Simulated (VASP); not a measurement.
# A VASP study of InP (rev-vdW-DF2): structure first, properties next, part 2 of 4

How well does rev-vdW-DF2 reproduce what experiment finds for InP? The cell is relaxed first, and properties follow on it. The start is a cell from a database of measured crystal structures.

VASP 6.6.1; rev-vdW-DF2; plane waves and PAW (In_d, P).

So far, gap on the k-mesh (eV): step 2 (relaxing cell and atoms (rev-vdW-DF2)) 0.406; step 3 (second relaxation) 0.406. The relaxed cell has a = 5.926 Å (conventional setting).

The database entry behind the starting cell differs from later determinations by our own check (0.1 to 0.3 % short, probably kX units), so it need not match the best structure at ambient conditions.

## (4) Density, ELF and potential (rev-vdW-DF2)

The relaxed cell gets a fresh self-consistent run, on a basis set for its own volume, to fix the density and to check the remaining stress.

Contents of INCAR:

```
SYSTEM = InP
PREC = Accurate
ENCUT = 400
EDIFF = 1E-06
NELM = 100
ISMEAR = 0
SIGMA = 0.05
LREAL = .FALSE.
ALGO = Normal
GGA = MK
AGGAC = 0
LUSE_VDW = .TRUE.
PARAM1 = 0.1234
PARAM2 = 0.711357
ZAB_VDW = -1.8867
LASPH = .TRUE.
NBANDS = 15
LORBIT = 11
LWAVE = .FALSE.
LCHARG = .TRUE.
ISIF = 2
LELF = .TRUE.
LVHAR = .TRUE.
```

Contents of POSCAR:

```
InP
1.0
    0.0000000000      2.9631184801      2.9631184801
    2.9631184801      0.0000000000      2.9631184801
    2.9631184801      2.9631184801      0.0000000000
In P
1 1
Direct
    0.0000000000      0.0000000000      0.0000000000
    0.2500000000      0.2500000000      0.2500000000
```

Contents of KPOINTS:

```
Automatic mesh
0
Gamma
7 7 7
0 0 0
```

Potentials, in the order of the species: In_d and P (PBE family, release 64).

The run is started by

```sh
$ mpirun -np 2 vasp_std
```

Log:

```text
[banner, memory and clock lines left out]
running    2 mpi-ranks, on    1 nodes
 distrk:  each k-point on    2 cores,    1 groups
 distr:  one band on    1 cores,    2 groups

 POSCAR found type information on POSCAR InP
 POSCAR found :  2 types and       2 ions
 [... a notice as in an earlier step ...]

 [... a notice as in an earlier step ...]

 LDA part: xc-table for (Slater+PW92), standard interpolation
|                                                                             |
|           W    W    AA    RRRRR   N    N  II  N    N   GGGG   !!!           |
|           W    W   A  A   R    R  NN   N  II  NN   N  G    G  !!!           |
|           W    W  A    A  R    R  N N  N  II  N N  N  G       !!!           |
|           W WW W  AAAAAA  RRRRR   N  N N  II  N  N N  G  GGG   !            |
|           WW  WW  A    A  R   R   N   NN  II  N   NN  G    G                |
|           W    W  A    A  R    R  N    N  II  N    N   GGGG   !!!           |
|                                                                             |
|     The number of bands has been changed from the values supplied in        |
|     The orbitals not found in the WAVECAR file will be initialized with     |
|     random numbers, which is usually adequate. For correlated               |
|     calculations, however, you should redo the groundstate calculation.     |
|     I found NBANDS = 15. Now, NBANDS = 16.                                  |
|                                                                             |

 POSCAR, INCAR and KPOINTS ok, starting setup
 FFT: planning ... GRIDC
 FFT: planning ... GRID_SOFT
 FFT: planning ... GRID
 WAVECAR not read
 entering main loop
       N       E                     dE             d eps       ncg     rms          rms(c)
DAV:   1     0.104224735995E+03    0.10422E+03   -0.71924E+03   640   0.103E+03
DAV:   2     0.181294920402E+01   -0.10241E+03   -0.98030E+02   736   0.262E+02
DAV:   3    -0.463540128210E+01   -0.64484E+01   -0.64230E+01   864   0.686E+01
DAV:   4    -0.481114774923E+01   -0.17575E+00   -0.17572E+00   800   0.122E+01
DAV:   5    -0.481858103679E+01   -0.74333E-02   -0.74332E-02   944   0.204E+00    0.485E+00
DAV:   6    -0.443776444691E+01    0.38082E+00   -0.63198E-01  1000   0.125E+01    0.287E+00
DAV:   7    -0.441332454110E+01    0.24440E-01   -0.13964E-01   920   0.283E+00    0.113E+00
DAV:   8    -0.441211592012E+01    0.12086E-02   -0.12265E-02   768   0.130E+00    0.275E-01
DAV:   9    -0.441230524974E+01   -0.18933E-03   -0.10720E-03   776   0.401E-01    0.153E-01
DAV:  10    -0.441235210822E+01   -0.46858E-04   -0.16002E-04   984   0.141E-01    0.953E-02
DAV:  11    -0.441237275335E+01   -0.20645E-04   -0.39534E-05   728   0.673E-02    0.431E-02
DAV:  12    -0.441237217864E+01    0.57471E-06   -0.63394E-06   736   0.257E-02
   1 F= -.44123722E+01 E0= -.44123722E+01  d E =-.197129E-10
```

It took 20 s on 2 MPI ranks of AMD EPYC 7R43, shared host; peak memory 0.43 GiB.

OUTCAR, selected parts (step 4):

```text
The static configuration has the point symmetry T_d .

 Found     20 irreducible k-points:

   k-points           NKPTS =     20   k-points in BZ     NKDIM =     20   number of bands    NBANDS=     16

   NELECT =      18.0000    total number of electrons

 E-fermi :   4.9654

 k-point     1 :       0.0000    0.0000    0.0000
  band No.  band energies     occupation
    ...
      5      -9.2491      2.00000
      6      -6.5553      2.00000
      7       4.7573      2.00000
      8       4.7573      2.00000
      9       4.7573      2.00000
     10       5.1636      0.00000
     11       8.8022      0.00000
     12       8.8022      0.00000
     13       8.8022      0.00000
     14      13.0327      0.00000
    ...

 k-point     2 :       0.1429    0.0000    0.0000
  band No.  band energies     occupation
    ...
      5      -9.2489      2.00000
      6      -6.3353      2.00000
      7       2.9053      2.00000
      8       4.5334      2.00000
      9       4.5334      2.00000
     10       6.2751      0.00000
     11       8.9934      0.00000
     12       9.1351      0.00000
     13       9.1351      0.00000
     14      13.4400      0.00000
    ...

Total vdW correction in eV:      3.0366252

  Total        0.0070240      0.0070240      0.0070240      0.0000000      0.0000000      0.0000000
  in kB        0.2162809      0.2162809      0.2162809      0.0000000      0.0000000      0.0000000
  external PRESSURE =       0.2162809 kB  Pullay stress =       0.0000000 kB

 POSITION                                       TOTAL-FORCE (eV/Angst)
 -----------------------------------------------------------------------------------
      0.00000      0.00000      0.00000         0.000000      0.000000      0.000000
      1.48156      1.48156      1.48156        -0.000000     -0.000000     -0.000000
 -----------------------------------------------------------------------------------
    total drift:                                0.000000      0.000000      0.000000

  FREE ENERGIE OF THE ION-ELECTRON SYSTEM (eV)
  ---------------------------------------------------
  free  energy   TOTEN  =        -4.4123721786 eV

  energy  without entropy=       -4.4123721786  energy(sigma->0) =       -4.41237218

Total vdW correction in eV:      3.0365654

[... 9 parts as in an earlier step ...]

[... 4 further parts left out ...]
```

Numbers from this step:

* SCF cycles: 12
* bands: 16
* Fermi energy: 4.965 eV
* pressure: 0.02163 GPa

Valence electrons inside each PAW sphere by angular momentum. Sphere charges, by row:

```csv
atom,s (e),p (e),d (e),tot (e)
In1,0.827,0.738,9.896,11.46
P2,1.033,1.47,0,2.503
```

ELF in the ac plane of a cell with a along [110], b along [-110] and c along [001] of the cube at fractional y = 0.000, with atoms of In and P within 0.2 Å of it. It is the smooth field of the valence electrons, not physical close to the nuclei.

Ten even steps from '_' (0.01) to '@' (0.87), each cell a mean:
```
__..--==########==--..____::--++######++--::__
..::==##@@@@@@@@##==::..::--++%%@@@@@@%%++--::
----++@@@@####@@@@++------==##@@%%**%%@@##==--
::--##@@%%--==%%@@##--::::++%%@@**--**@@%%++::
..--**%%##++++##%%**--..::++%%%%**==**%%%%++::
__..++##%%%%%%%%##==..____--**%%%%%%%%%%**--__
____::++##%%%%##++::______..==##%%%%%%**==..__
____..--++****++::..________..==++**++==..____
________..::::..______________..::::::..______
______________________________________________
______________________________________________
......____________..........______________....
::::::..________..::::::::::..__________..::::
::--::::..____..::::--::----::..______..::----
__::--::......::::--::__..----::......::--::..
____------====------______::----======----..__
```
Columns run along a (8.4 Å), rows up along c (5.9 Å), edges of the conventional cell, whose origin can differ from the input's. Atoms in or near the plane, at fractional coordinates: In at (0.50, 0.00), In at (0.00, 0.00), P at (0.75, 0.75), P at (0.25, 0.75).

Valence density in the ac plane of a cell with a along [110], b along [-110] and c along [001] of the cube at fractional y = 0.000, with atoms of In and P within 0.2 Å of it. It is the smooth field of the valence electrons, not physical close to the nuclei.

Ten steps, logarithmic in the rise over the least value, from '0' (0 e/Å³) to '9' (10 e/Å³), each cell a mean:
```
98533333358996433333469
76444444446765444444456
43344444433443444444434
23344224433223343034332
22344334432222344244322
22234444322222334443322
22223333222222233433222
22222332222222222322222
22222222222222222222222
22222222222222222222222
22222222222222222222222
22222222222222222222222
33222222223332222222223
54322222234553222222235
87432222347885322222368
98532222358997432223479
```
Columns run along a (8.4 Å), rows up along c (5.9 Å), edges of the conventional cell, whose origin can differ from the input's. Atoms in or near the plane, at fractional coordinates: In at (0.50, 0.00), In at (0.00, 0.00), P at (0.75, 0.75), P at (0.25, 0.75).

Electrostatic potential energy in the ac plane of a cell with a along [110], b along [-110] and c along [001] of the cube at fractional y = 0.000, with atoms of In and P within 0.2 Å of it. With pseudopotentials it is smooth inside the atoms' cores, unlike the true potential.

Values in eV, 9 rows by 16 columns, each cell a mean:
```
-74 -35  -3  -3  -4  -2 -20 -66 -74 -35  -3  -3  -4  -2 -20 -66
-12  -3 -10 -55 -65 -22  -3  -9 -12  -3 -10 -55 -65 -22  -3  -9
  3   1 -14 -68 -78 -29   0   3   3   1 -14 -68 -78 -29   0   3
  4   3   0 -10 -13  -2   3   4   4   3   0 -10 -13  -2   3   4
  4   4   4   3   3   3   4   4   4   4   4   3   3   3   4   4
  4   4   4   4   3   4   4   4   4   4   4   4   3   4   4   4
  2   2   3   4   4   3   3   2   2   2   3   4   4   3   3   2
-25  -8   1   3   3   2  -3 -20 -25  -8   1   3   3   2  -3 -20
-83 -43  -3   2   3   0 -25 -76 -83 -43  -3   2   3   0 -25 -76
```
Columns run along a (8.4 Å; values clipped at the 3rd and 97th percentile), rows up along c (5.9 Å), edges of the conventional cell, whose origin can differ from the input's. Atoms in or near the plane, at fractional coordinates: In at (0.50, 0.00), In at (0.00, 0.00), P at (0.75, 0.75), P at (0.25, 0.75).

In this run the pressure is 0.02 GPa, small enough to go on.

## (5) Band structure (rev-vdW-DF2)

Levels along the symmetry lines show where the bands peak and cross; KPOINTS_OPT computes them in the converged potential.

INCAR, as its differences from that of step 4:

```diff
@@ -16,8 +16,6 @@
 LASPH = .TRUE.
-NBANDS = 15
+NBANDS = 21
 LORBIT = 11
 LWAVE = .FALSE.
-LCHARG = .TRUE.
-ISIF = 2
-LELF = .TRUE.
-LVHAR = .TRUE.
+LCHARG = .FALSE.
+KPAR = 2
```

POSCAR is that of step 4.

KPOINTS is that of step 4.

Contents of KPOINTS_OPT:

```
Line mode
16
Line-mode
Reciprocal
  0.00000000   0.00000000   0.00000000 GAMMA
  0.50000000   0.00000000   0.50000000 X

  0.50000000   0.00000000   0.50000000 X
  0.50000000   0.25000000   0.75000000 W

  0.50000000   0.25000000   0.75000000 W
  0.37500000   0.37500000   0.75000000 K

  0.37500000   0.37500000   0.75000000 K
  0.00000000   0.00000000   0.00000000 GAMMA

  0.00000000   0.00000000   0.00000000 GAMMA
  0.50000000   0.50000000   0.50000000 L

  0.50000000   0.50000000   0.50000000 L
  0.62500000   0.25000000   0.62500000 U

  0.62500000   0.25000000   0.62500000 U
  0.50000000   0.25000000   0.75000000 W

  0.50000000   0.25000000   0.75000000 W
  0.50000000   0.50000000   0.50000000 L

  0.50000000   0.50000000   0.50000000 L
  0.37500000   0.37500000   0.75000000 K

  0.62500000   0.25000000   0.62500000 U
  0.50000000   0.00000000   0.50000000 X
```

The run is started by

```sh
$ mpirun -np 2 vasp_std
```

Log:

```text
[... set-up lines as in an earlier step ...]
 entering main loop
       N       E                     dE             d eps       ncg     rms          rms(c)
DAV:   1     0.124783214695E+03    0.12478E+03   -0.66355E+03   858   0.774E+02
DAV:   2     0.592877848774E+01   -0.11885E+03   -0.11108E+03   903   0.246E+02
DAV:   3    -0.451349499529E+01   -0.10442E+02   -0.10340E+02  1037   0.700E+01
DAV:   4    -0.480505829055E+01   -0.29156E+00   -0.29131E+00  1011   0.116E+01
DAV:   5    -0.481850633952E+01   -0.13448E-01   -0.13447E-01  1251   0.241E+00    0.487E+00
DAV:   6    -0.443884463747E+01    0.37966E+00   -0.42868E-01  1326   0.950E+00    0.279E+00
DAV:   7    -0.441325369218E+01    0.25591E-01   -0.97359E-02  1184   0.208E+00    0.113E+00
DAV:   8    -0.441212055150E+01    0.11331E-02   -0.11355E-02  1059   0.921E-01    0.232E-01
DAV:   9    -0.441230044433E+01   -0.17989E-03   -0.76784E-04  1012   0.242E-01    0.130E-01
DAV:  10    -0.441235103539E+01   -0.50591E-04   -0.12119E-04  1162   0.132E-01    0.682E-02
DAV:  11    -0.441237231389E+01   -0.21278E-04   -0.39199E-05   908   0.603E-02    0.317E-02
DAV:  12    -0.441237217564E+01    0.13825E-06   -0.31000E-06  1008   0.118E-02
   1 F= -.44123722E+01 E0= -.44123722E+01  d E =-.203421E-10
 Start KPOINTS_OPT (optional k-point list driver)
k-point batch [1-20\160]
       N       E                     dE             ncg
DAV:   1     0.828730212992E+03   -0.61261E+04      840
DAV:   2    -0.155864549719E+04   -0.23874E+04      885
DAV:   3    -0.176299146313E+04   -0.20435E+03     1029
DAV:   4    -0.176883820273E+04   -0.58467E+01     1015
DAV:   5    -0.176911441707E+04   -0.27621E+00     1223
DAV:   6    -0.176911833564E+04   -0.39186E-02     1051
DAV:   7    -0.176911847434E+04   -0.13870E-03     1262
DAV:   8    -0.176911847562E+04   -0.12754E-05      922
DAV:   9    -0.176911847569E+04   -0.70333E-07      686
[...]
k-point batch [141-160\160]
       N       E                     dE             ncg
DAV:   1     0.628621468870E+03   -0.10657E+05      850
DAV:   2    -0.169199391366E+04   -0.23206E+04      871
DAV:   3    -0.187760561892E+04   -0.18561E+03     1093
DAV:   4    -0.188256234440E+04   -0.49567E+01      997
DAV:   5    -0.188279847361E+04   -0.23613E+00     1225
DAV:   6    -0.188280124283E+04   -0.27692E-02     1055
DAV:   7    -0.188280135362E+04   -0.11079E-03     1200
DAV:   8    -0.188280135456E+04   -0.93432E-06      879
```

Wall time 68 s (2 MPI ranks); peak memory 0.59 GiB; 2.2 min of CPU time.

From OUTCAR (step 5):

```text
   k-points           NKPTS =     20   k-points in BZ     NKDIM =     20   number of bands    NBANDS=     21

   NELECT =      18.0000    total number of electrons

 E-fermi :   4.9661

 k-point     1 :       0.0000    0.0000    0.0000
  band No.  band energies     occupation
    ...
      5      -9.2492      2.00000
      6      -6.5552      2.00000
      7       4.7574      2.00000
      8       4.7574      2.00000
      9       4.7574      2.00000
     10       5.1637      0.00000
     11       8.8022      0.00000
     12       8.8022      0.00000
     13       8.8022      0.00000
     14      13.0327      0.00000
    ...

Total vdW correction in eV:      3.0366102

  Total        0.0083541      0.0083541      0.0083541      0.0000000      0.0000000      0.0000000
  in kB        0.2572382      0.2572382      0.2572382      0.0000000      0.0000000      0.0000000
  external PRESSURE =       0.2572382 kB  Pullay stress =       0.0000000 kB

  FREE ENERGIE OF THE ION-ELECTRON SYSTEM (eV)
  ---------------------------------------------------
  free  energy   TOTEN  =        -4.4123721756 eV

  energy  without entropy=       -4.4123721756  energy(sigma->0) =       -4.41237218

Total vdW correction in eV:      3.0365825

[... 9 parts as in an earlier step ...]

[... 8 further parts left out ...]
```

Spin-orbit coupling is off here; with elements this heavy it splits and shifts levels by tenths of an eV or more.

This step gave:

```yaml
bands: 21
fermi_energy: 4.966 eV
pressure: 0.02572 GPa
least_gap_on_mesh_and_path: 0.4061 eV
least_direct_gap_on_mesh_and_path: 0.4063 eV
```

Electronic bands along the path, in eV, zero at the valence-band top; v1 is the highest filled band, c1 the lowest empty one:

```csv
point,v4,v3,v2,v1,c1,c2,c3,c4
Γ,-11.31,0.00,0.00,0.00,0.41,4.04,4.04,4.04
0.47 of the way,-10.56,-3.13,-1.24,-1.24,2.54,2.93,6.03,6.03
X,-9.07,-5.66,-2.22,-2.22,1.73,2.20,8.89,9.29
0.47 of the way,-9.04,-5.60,-2.52,-2.50,2.53,2.91,7.64,7.68
W,-9.00,-5.52,-2.84,-2.79,4.19,4.23,5.41,6.15
0.53 of the way,-9.05,-5.52,-3.09,-2.23,2.96,4.29,6.32,6.86
K,-9.08,-5.52,-3.17,-1.86,2.30,4.26,7.38,7.38
0.53 of the way,-10.49,-3.56,-1.75,-0.47,2.55,4.44,4.81,5.16
Γ,-11.31,0.00,0.00,0.00,0.41,4.04,4.04,4.04
0.47 of the way,-10.75,-3.18,-0.48,-0.48,1.62,4.69,4.69,4.97
L,-9.69,-5.60,-0.93,-0.93,1.33,4.76,4.76,6.91
0.47 of the way,-9.48,-5.48,-2.30,-1.28,2.49,4.38,5.59,6.83
U,-9.08,-5.52,-3.17,-1.86,2.30,4.26,7.38,7.38
0.53 of the way,-9.04,-5.51,-3.07,-2.31,3.14,4.29,6.16,6.74
W,-9.00,-5.52,-2.84,-2.79,4.19,4.23,5.41,6.15
0.53 of the way,-9.42,-5.45,-2.50,-1.49,2.89,4.15,5.72,6.99
L,-9.69,-5.60,-0.93,-0.93,1.33,4.76,4.76,6.91
0.53 of the way,-9.43,-5.46,-2.53,-1.36,2.57,4.45,5.81,6.72
K,-9.08,-5.52,-3.17,-1.86,2.30,4.26,7.38,7.38
jump to U,-9.08,-5.52,-3.17,-1.86,2.30,4.26,7.38,7.38
0.53 of the way,-9.05,-5.63,-2.59,-2.14,1.97,2.71,8.22,8.59
X,-9.07,-5.66,-2.22,-2.22,1.73,2.20,8.89,9.29
```

Of the projections kept (In, P), the largest for each band there; the rest of the weight can lie on other orbitals:

```csv
point,v4,v3,v2,v1,c1,c2,c3,c4
Γ,P 0.67,P 0.76,P 0.76,P 0.76,In 0.51,In 0.96,In 0.96,In 0.96
X,P 0.80,In 0.76,P 0.61,P 0.61,In 0.75,In 0.71,P 0.81,In 0.59
W,P 0.79,In 0.77,P 0.60,P 0.54,P 0.54,P 0.65,In 0.76,In 0.92
K,P 0.78,In 0.76,P 0.56,P 0.62,In 0.72,P 0.55,In 0.63,In 0.52
Γ,P 0.67,P 0.76,P 0.76,P 0.76,In 0.51,In 0.96,In 0.96,In 0.96
L,P 0.71,In 0.66,P 0.67,P 0.67,In 0.65,In 0.86,In 0.86,P 0.73
```

The electronic bands as a text plot (rows in eV, shown from -8.0 to 6.4 only):

```
    6.1 |            +++   +           +     +   ++        +
    5.5 |   +        ++     +         +     +    ++++++
    4.9 |  +             +++++++     +++++++ +         ++++ +
    4.3 |++          ++++     ++++++++     ++ ++++++++++ +++ +
    3.7 |++         ++          +                + ++         +
    3.1 |  ++++     +  +   ++                        +
    2.5 |   ++ ++ ++    +++  ++             +++++     +    +++ ++
    1.9 | ++  +++++            +     +     +           + ++   +++
    1.3 |                       +   + +++++             +
    0.7 |+                       +++
    0.1 |*                      ****
   -0.5 |***                 ***** *****
   -1.1 | * *              ** **        *****         ******
   -1.7 |  * ***        ***     *   *      * ***    ****  * ***
   -2.3 |       ****   *     * *            *   ** * *     *   **
   -2.9 |   *       *****  ** *      *       ********       * *
   -3.5 |    *           **           *                      *
   -4.1 |     *              *
   -4.7 |      *           **          *
   -5.3 |       *   *******             ** ************* ******
   -5.9 |        ***                      *             *      **
   -6.5 |
   -7.1 |
   -7.7 |
         Γ       X    W  K        Γ      L     U  W     L   K|U X
```

The path finds the gap of the mesh within 0.02 eV, so the mesh comes close to both band edges.

(Part 2 of 4 ends here.)

[Lines on the potential files, build, host, timing and source positions are cut from VASP's logs without a mark.]

[Logs are printed without paths, hosts, clocks, repeated set-up lines and the standing remarks that a program may print on its own settings, such as how far it seeks lower states.]

[Hosts, paths, dates, database ids (printed as entryN), source tags and the programs' standing remarks are cut or masked in the printed files.]

[A measured line is paired with the nearest computed mode of its activity, which favours agreement.]

[In band tables of VASP the shares of atoms and orbitals are scaled to a sum of 1 inside the atoms' spheres.]
